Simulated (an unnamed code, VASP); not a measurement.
**One calculation of MgCl2, two programs**

```
Mg Cl
1.0
     3.58600    0.00000    0.00000
    -1.79300    3.04467    0.00000
     0.00000    0.00000   32.00000
Mg Cl
1 2
Direct
  0.99945 0.99889 0.50000
  0.33361 0.66722 0.54798
  0.33361 0.66722 0.45202
```

Change from the starting cell: strain along x +0.020, atoms relaxed.

Alike in both runs: functional PBE; dispersion D3(BJ); k mesh 9 × 9 × 1; occupations gaussian, width 0.02 eV; no spin polarisation.

The unnamed code relaxed the structure, and its values are those at the end. VASP's run is a single point on that final structure, the one shown.

|  | VASP | unnamed code |
| --- | --- | --- |
| version | VASP 6.6.1 | unnamed code |
| potentials or method | VASP PAW PBE potentials, release 64 (Mg, Cl) | scalar-relativistic, plane waves, PAW |
| plane-wave cutoff (eV) | 520 | 420 |
| valence electrons in the cell | 16 | 24 |

```tsv
	VASP	unnamed code	unnamed code less VASP
gap on the k mesh at the Fermi level (eV)	4.79	4.79	+0.004
least direct gap on the mesh (eV)	4.79	4.79	+0.004
rms of the force components (eV/Å)	0.009	0.004	-0.0052
```

The two sets of potentials don't hold the same shells in valence. The unnamed code warned: «stress_scf_threshold_loose».
